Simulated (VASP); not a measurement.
VASP runs on WSi2 share one base input (PBE GGA, plane waves, VASP's PBE PAW potentials (set 64)) and change the settings named in each case.

### KPOINTS
```
Automatic mesh
0
Gamma
7 7 1
0 0 0
```

### INCAR
```
# general
SYSTEM =WSi2
PREC   =Accurate
ENCUT  =300
LREAL  =.False.
LASPH  =.True.

# electronic loop
EDIFF  =1E-6
NELM   =100
ALGO   =Normal
LMAXMIX=6

# smearing
ISMEAR =1
SIGMA  =0.272

# functional
GGA    =PE

# ions
ISIF   =2

# output
LWAVE  =.False.
LCHARG =.False.

# other
LDIPOL =.True.
IDIPOL =3
DIPOL  =0.5 0.5 0.5
```

**POSCAR**
```
WSi2
1
    3.1779000000     0.0000000000     0.0000000000
    0.0000000000     3.1779000000     0.0000000000
    0.0000000000     0.0000000000    30.3680000000
Si W
8 4
Direct
  0.5000000000   0.5000000000   0.2634350000
  0.0000000000   0.0000000000   0.3072680000
  0.0000000000   0.0000000000   0.3923540000
  0.5000000000   0.5000000000   0.4361860000
  0.5000000000   0.5000000000   0.5212720000
  0.0000000000   0.0000000000   0.5651050000
  0.0000000000   0.0000000000   0.6501910000
  0.5000000000   0.5000000000   0.6940230000
  0.0000000000   0.0000000000   0.4787280000
  0.5000000000   0.5000000000   0.3498090000
  0.0000000000   0.0000000000   0.7365650000
  0.5000000000   0.5000000000   0.6076460000
```

POTCAR, in this order: Si W_sv (PBE.64 set). Program: vasp_std.

```tsv
change	E(σ→0) (eV/atom)	largest force (eV/Å)	−TS (eV)
base run	-7.8679	1.347	-0.0205
KPOINTS 4×4×1 Γ-centred mesh shifted by (0.5, 0.5, 0)	-7.8726	0.911	-0.0198
SIGMA = 0.3, KPOINTS 5×5×1 Γ-centred mesh	-7.8721	(withheld)	(withheld)
KPOINTS 10×10×1 Γ-centred mesh	-7.8698	1.406	0.0009
EDIFF = 1E-05	-7.8679	1.345	-0.0204
```

Q: Some entries are withheld; supply them.

A: 
- SIGMA = 0.3, KPOINTS 5×5×1 Γ-centred mesh, largest force (eV/Å): 1.401
- SIGMA = 0.3, KPOINTS 5×5×1 Γ-centred mesh, −TS (eV): -0.0210

Energies of different potentials or functionals have different zeros.  The cell holds a wide vacuum, so values per volume refer to the whole cell. Unless said otherwise, spin-orbit coupling is left out, though it shifts the bands of the heavy elements here.

Left out are runs that ran out of time, are held back, or changed the cell or the kind of run, fixed moments of cells without a moment, rows past the twelfth, gaps on odd meshes, pressures of charged cells and columns that move by less than the noise.

The cell is a sheet or thin cut with vacuum, built from a generated structure.
